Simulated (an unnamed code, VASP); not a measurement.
## One calculation of CaCd2Ga2, two programs

INCAR

```
SYSTEM = CaCd2Ga2
PREC = Accurate
ENCUT = 600
EDIFF = 1E-7
ISMEAR = -1
SIGMA = 0.1
LREAL = .False.
LASPH = .True.
NELM = 100
ALGO = Fast
ISIF = 3
LWAVE = .False.
LCHARG = .False.
GGA = PE
IBRION = 2
NSW = 60
EDIFFG = -0.02
```

File KPOINTS:

```
Automatic mesh
0
Gamma
  5 5 3
  0 0 0
```

Contents of POSCAR:

```
CaCd2Ga2
1.0
    2.1662760000      3.7520990000      0.0000000000
   -2.1662760000      3.7520990000      0.0000000000
    0.0000000000      0.0000000000      7.1223210000
Cd Ca Ga
2 1 2
Direct
    0.3333000000      0.3334000000      0.6369000000
    0.6667000000      0.6666000000      0.3631000000
    0.0000000000      0.0000000000      0.0000000000
    0.3333000000      0.3334000000      0.2405000000
    0.6667000000      0.6666000000      0.7595000000
```

Input for the unnamed code:

```yaml
crystal:
  lattice:
    - [2.166276, 3.752099, 0.0]
    - [-2.166276, 3.752099, 0.0]
    - [0.0, 0.0, 7.122321]
  atoms:
    - { symbol: Cd, position: [0.3333, 0.3334, 0.6369] }
    - { symbol: Cd, position: [0.6667, 0.6666, 0.3631] }
    - { symbol: Ca, position: [0.0, 0.0, 0.0] }
    - { symbol: Ga, position: [0.3333, 0.3334, 0.2405] }
    - { symbol: Ga, position: [0.6667, 0.6666, 0.7595] }
  symmetry: { tolerance: 0.0003 }
kpoints:
  mp_grid: { grid: [5, 5, 3], shift: [0, 0, 0] }
magnetization:
  spin_polarized: false
scf:
  occupations: { method: fermi_dirac }
hamiltonian:
  pseudopotentials: { kind: paw }
  xc: pbe
basis:
  ecutwfc: 420
output:
  forces: true
  stress: true
  eigenvalues: true
  write_density: true
  write_potential: true
  elf: true
  volumetric_format: npy
relax:
  max_steps: 40
  cell: {}
  f_tol: 0.02
  max_displacement: 0.3
```

The cell was built by a generator and needn't be a form met in nature.

Alike in both runs: task relaxation of cell and atoms; functional PBE; k mesh 5 × 5 × 3; no spin polarisation.

|  | VASP | unnamed code |
| --- | --- | --- |
| version | VASP 6.6.1 | unnamed code |
| potentials or method | VASP PAW PBE potentials, release 64 (Cd, Ca_sv, Ga_d) | PAW plane waves |
| plane-wave cutoff (eV) | 600 | 420 |
| occupations | fermi-dirac, width 0.1 eV | fermi-dirac |
| valence electrons in the cell | 60 | 76 |

```tsv
	VASP	unnamed code	unnamed code less VASP
gap on the k mesh at the Fermi level, each at its own relaxed structure (eV)	none	none	-
relaxed volume (Å³/atom)	25.68	25.60	-0.084
relaxed cell length with the largest relative difference (Å)	6.952	6.981	+0.0293
energy change over the relaxation (meV/atom)	-48	-45	+2.6
```

A gap of «none» marks a metal or a gap that the smearing closes. The two sets of potentials don't hold the same shells in valence. The unnamed code warned: «structure_snapped_to_symmetry».

Time and hardware:

|  | unnamed code | VASP |
| --- | --- | --- |
| wall time | 27 s | not given |
| run on | 1 thread | 1 core |
| processor | Arm Neoverse V2 | Intel Xeon Platinum 8488C (Sapphire Rapids) |
| launch command | `dft run input.yaml --threads 1 --pin off --max-ram 2560MiB --backend cpu --events-out ev --progress --plain --runs-dir out` | `mpirun -np 1 vasp_std > vasp.out` |

Each run was timed once on a host shared with other jobs, which can slow it. The unnamed code's time covers its whole relaxation, of 6 steps. The unnamed code was a development build. These times show the scale of the cost.
